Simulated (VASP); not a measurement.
These are PBE GGA with D3 dispersion (Becke-Johnson damping), VASP's PBE PAW potentials (set 64) (plane waves; VASP) values and carry that method's errors.

Gaps are without spin-orbit coupling.

| Property | Result |
|---|---|
| volume per atom | 22.84 Å³/atom |
| band gap (over mesh and band path) | 0.44 eV |
| smallest direct gap (over mesh and band path) | 0.44 eV |
| Hill bulk modulus | 68.5 GPa |
| Hill shear modulus | 42.5 GPa |

Q: Which relaxed crystal gives these values?
(A) ZnO, P6_3mc (186)
(B) GaAs, F-43m (216)
(C) Cu3N, Pm-3m (221)
(D) SrTe, Fm-3m (225)

A: B, GaAs, F-43m (216)
